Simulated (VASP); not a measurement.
Output of a VASP run:

**OUTCAR**
```
 ion  position               nearest neighbor table
   1  0.667  0.333  0.412-   3 2.99   3 2.99   3 2.99
   2  0.333  0.667  0.588-   3 2.99   3 2.99   3 2.99
   3  0.000  0.000  0.500-   1 2.99   2 2.99   1 2.99   2 2.99   1 2.99   2 2.99
  LATTYP: Found a hexagonal cell.
 ALAT       =     4.2504558321
 C/A-ratio  =     4.5631934380
 Subroutine PRICEL returns:
 Original cell was already a primitive cell.
 Subroutine GETGRP returns: Found 12 space group operations
The static configuration has the point symmetry D_3d.
The dynamic configuration has the point symmetry D_3d.
 Subroutine INISYM returns: Found 12 space group operations
 Subroutine IBZKPT returns following result:
 Found     19 irreducible k-points:

 Following reciprocal coordinates:
            Coordinates               Weight
  0.000000  0.000000  0.000000      1.000000
  0.083333  0.000000  0.000000      6.000000
  0.166667  0.000000  0.000000      6.000000
  0.250000  0.000000  0.000000      6.000000
  0.333333  0.000000  0.000000      6.000000
  0.416667  0.000000  0.000000      6.000000
  0.500000  0.000000  0.000000      3.000000
  0.083333  0.083333  0.000000      6.000000
  0.166667  0.083333  0.000000     12.000000
  0.250000  0.083333  0.000000     12.000000
  0.333333  0.083333  0.000000     12.000000
  0.416667  0.083333  0.000000     12.000000
  0.166667  0.166667  0.000000      6.000000
  0.250000  0.166667  0.000000     12.000000
  0.333333  0.166667  0.000000     12.000000
  0.416667  0.166667  0.000000      6.000000
  0.250000  0.250000  0.000000      6.000000
  0.333333  0.250000  0.000000     12.000000
  0.333333  0.333333  0.000000      2.000000
   k-points           NKPTS =     19   k-points in BZ     NKDIM =     19   number of bands    NBANDS=     17
   number of dos      NEDOS =    301   number of ions     NIONS =      3
   total plane-waves  NPLWV =  55296
   dimension x,y,z NGX =    24 NGY =   24 NGZ =   96
   dimension x,y,z NGXF=    48 NGYF=   48 NGZF=  192
   ions per type =               2   1
   PREC   = normal    normal or accurate (medium, high low for compatibility)
   ISTART =      0    job   : 0-new  1-cont  2-samecut
   ICHARG =      2    charge: 1-file 2-atom 10-const
   ISPIN  =      1    spin polarized calculation?
   LNONCOLLINEAR =      F non collinear calculations
   LSORBIT =      F    spin-orbit coupling
   INIWAV =      1    electr: 0-lowe 1-rand  2-diag
   ENCUT  =  400.0 eV  29.40 Ry    5.42 a.u.   6.93  6.93 31.63*2*pi/ulx,y,z
   NELM   =    100;   NELMIN=  4; NELMDL= -5     # of ELM steps
   EDIFF  = 0.1E-04   stopping-criterion for ELM
   LREAL  =      F    real-space projection
   NLSPLINE    = F    spline interpolate recip. space projectors
   LMAXMIX     =    4 max onsite mixed and CHGCAR
   VOSKOWN=      0    Vosko Wilk Nusair interpolation
   EDIFFG = -.3E-01   stopping-criterion for IOM
   NSW    =     50    number of steps for IOM
   NBLOCK =      1;   KBLOCK =     50    inner block; outer block
   IBRION =      2    ionic relax: 0-MD 1-quasi-New 2-CG
   NFREE  =      1    steps in history (QN), initial steepest desc. (CG)
   ISIF   =      4    stress and relaxation
   ISYM   =      2    0-nonsym 1-usesym 2-fastsym
   TEIN   =    0.0    initial temperature
   TEBEG  =    0.0;   TEEND  =   0.0 temperature during run
   SMASS  =  -3.00    Nose mass-parameter (am)
   PSTRESS=    0.0 pullay stress
   NELECT =      26.0000    total number of electrons
   EFERMI =   0.00;   METHOD = LEGACY
   ISMEAR =     0;   SIGMA  =   0.05  broadening in eV -4-tet -1-fermi 0-gaus
   IALGO  =     38    algorithm
   LDIAG  =      T    sub-space diagonalisation (order eigenvalues)
   IMIX   =      4    mixing-type and parameters
     AMIX     =   0.40;   BMIX     =  1.00
     AMIX_MAG =   1.60;   BMIX_MAG =  1.00
     AMIN     =   0.10
   GGA     = PE    functional components
   VOSKOWN =     0    Vosko Wilk Nusair interpolation
   LHFCALC =     F    Hartree Fock is set to
...
```

**OSZICAR**
```
       N       E                     dE             d eps       ncg     rms          rms(c)
DAV:   1     0.187149378834E+03    0.18715E+03   -0.80751E+03   646   0.920E+02
DAV:   2     0.105941819567E+02   -0.17656E+03   -0.17424E+03   892   0.219E+02
DAV:   3    -0.544501462822E+01   -0.16039E+02   -0.16010E+02   708   0.806E+01
DAV:   4    -0.585066024671E+01   -0.40565E+00   -0.40558E+00  1016   0.121E+01
DAV:   5    -0.585329206611E+01   -0.26318E-02   -0.26318E-02   913   0.973E-01    0.662E+00
DAV:   6    -0.554082214959E+01    0.31247E+00   -0.73200E-01   752   0.882E+00    0.553E+00
DAV:   7    -0.552123326854E+01    0.19589E-01   -0.35655E-01   841   0.394E+00    0.124E+00
DAV:   8    -0.551475261684E+01    0.64807E-02   -0.60895E-02   775   0.271E+00    0.585E-01
DAV:   9    -0.551457313855E+01    0.17948E-03   -0.30495E-03   847   0.441E-01    0.252E-01
DAV:  10    -0.551476310122E+01   -0.18996E-03   -0.39064E-04   798   0.135E-01    0.701E-02
DAV:  11    -0.551486494599E+01   -0.10184E-03   -0.43303E-05   849   0.513E-02    0.180E-02
DAV:  12    -0.551502617240E+01   -0.16123E-03   -0.27090E-05   658   0.315E-02    0.152E-02
DAV:  13    -0.551508432779E+01   -0.58155E-04   -0.33555E-06   712   0.999E-03    0.541E-03
DAV:  14    -0.551521680766E+01   -0.13248E-03   -0.22289E-05   664   0.156E-02    0.648E-03
DAV:  15    -0.551523036525E+01   -0.13558E-04   -0.76569E-07   736   0.399E-03    0.285E-03
DAV:  16    -0.551524959254E+01   -0.19227E-04   -0.19626E-06   588   0.530E-03    0.653E-04
DAV:  17    -0.551525267372E+01   -0.30812E-05   -0.20306E-07   692   0.178E-03
   1 F= -.62659012E+01 E0= -.62659012E+01  d E =-.626590E+01
       N       E                     dE             d eps       ncg     rms          rms(c)
DAV:   1    -0.551893534043E+01   -0.36857E-02   -0.15167E-01   685   0.264E+00    0.201E-01
DAV:   2    -0.551828337179E+01    0.65197E-03   -0.48596E-03   757   0.474E-01    0.125E-01
DAV:   3    -0.551781473755E+01    0.46863E-03   -0.42306E-04   853   0.174E-01    0.462E-02
DAV:   4    -0.551772703107E+01    0.87706E-04   -0.11957E-04   876   0.788E-02    0.177E-02
DAV:   5    -0.551772141391E+01    0.56172E-05   -0.72736E-06   745   0.228E-02
   2 F= -.62685607E+01 E0= -.62685607E+01  d E =-.265949E-02
       N       E                     dE             d eps       ncg     rms          rms(c)
DAV:   1    -0.552446583747E+01   -0.67388E-02   -0.66197E-01   680   0.552E+00    0.419E-01
DAV:   2    -0.552157895924E+01    0.28869E-02   -0.21325E-02   693   0.971E-01    0.262E-01
DAV:   3    -0.551955954987E+01    0.20194E-02   -0.18026E-03   860   0.360E-01    0.974E-02
DAV:   4    -0.551918098596E+01    0.37856E-03   -0.54481E-04   827   0.170E-01    0.371E-02
DAV:   5    -0.551915571030E+01    0.25276E-04   -0.38202E-05   858   0.493E-02    0.168E-02
DAV:   6    -0.551916342197E+01   -0.77117E-05   -0.16245E-05   604   0.174E-02
   3 F= -.62703194E+01 E0= -.62703194E+01  d E =-.441813E-02
```

### OUTCAR
```
------------------------ aborting loop because EDIFF is reached ----------------------------------------
 Edisp (eV)   -0.75116
  FORCE on cell =-STRESS in cart. coord.  units (eV):
  Direction    XX          YY          ZZ          XY          YZ          ZX
  --------------------------------------------------------------------------------------
  Total       0.00921     0.00921    -0.07974    -0.00000     0.00000    -0.00000
  in kB       0.04860     0.04860    -0.42101    -0.00000     0.00000    -0.00000
  external pressure =       -0.11 kB  Pullay stress =        0.00 kB
  volume of cell :      303.46
      direct lattice vectors                 reciprocal lattice vectors
     4.231647022 -0.000000000  0.000000000     0.236314606  0.136436291 -0.000000000
    -2.115823511  3.664714114  0.000000000     0.000000000  0.272872581 -0.000000000
     0.000000000  0.000000000 19.568454778     0.000000000  0.000000000  0.051102655
  FREE ENERGIE OF THE ION-ELECTRON SYSTEM (eV)
  ---------------------------------------------------
  free  energy   TOTEN  =        -6.2703193628 eV

  energy  without entropy=       -6.2703193628  energy(sigma->0) =       -6.27031936

 reached required accuracy - stopping structural energy minimisation
```
(Selected blocks of OUTCAR.)

File POSCAR:
```
CdI2 monolayer
1
    4.2504558321    -0.0000000000     0.0000000000
   -2.1252279161     3.6810030183     0.0000000000
    0.0000000000     0.0000000000    19.3956521614
I Cd
2 1
Direct
  0.6666670000   0.3333330000   0.4120250000
  0.3333330000   0.6666670000   0.5879750000
  0.0000000000   0.0000000000   0.5000000000
```

Reconstruct the remaining input files.

Several could match; the one computed here: the input of the run itself, PBE GGA with D3 dispersion (Becke-Johnson damping), plane waves, VASP's PBE PAW potentials (set 64).

**INCAR**
```
SIGMA = 0.05   # width (eV)
IVDW = 12
LWAVE = .TRUE.
SYSTEM = CdI2 monolayer
ISIF = 4   # ions and shape, fixed volume
NSW = 50   # most ionic steps
IBRION = 2   # conjugate gradients
ALGO = Normal   # blocked Davidson
NELMIN = 4
ENCUT = 400   # plane-wave cut-off (eV)
PREC = Normal
NELM = 100   # most electronic steps
LREAL = .FALSE.   # projection in real space or not
LMAXMIX = 4
GGA = PE
LCHARG = .FALSE.
LASPH = .TRUE.   # aspherical one-centre terms
EDIFF = 1E-5   # SCF stop (eV)
EDIFFG = -0.03
ISMEAR = 0   # Gaussian
```

**KPOINTS**
```
Automatic mesh
0
Gamma
12 12 1
0 0 0
```

POTCAR, in this order: I Cd (PBE.64 set). Program: vasp_std.

The cell is a sheet with vacuum, built from CdI2 (1T layered).
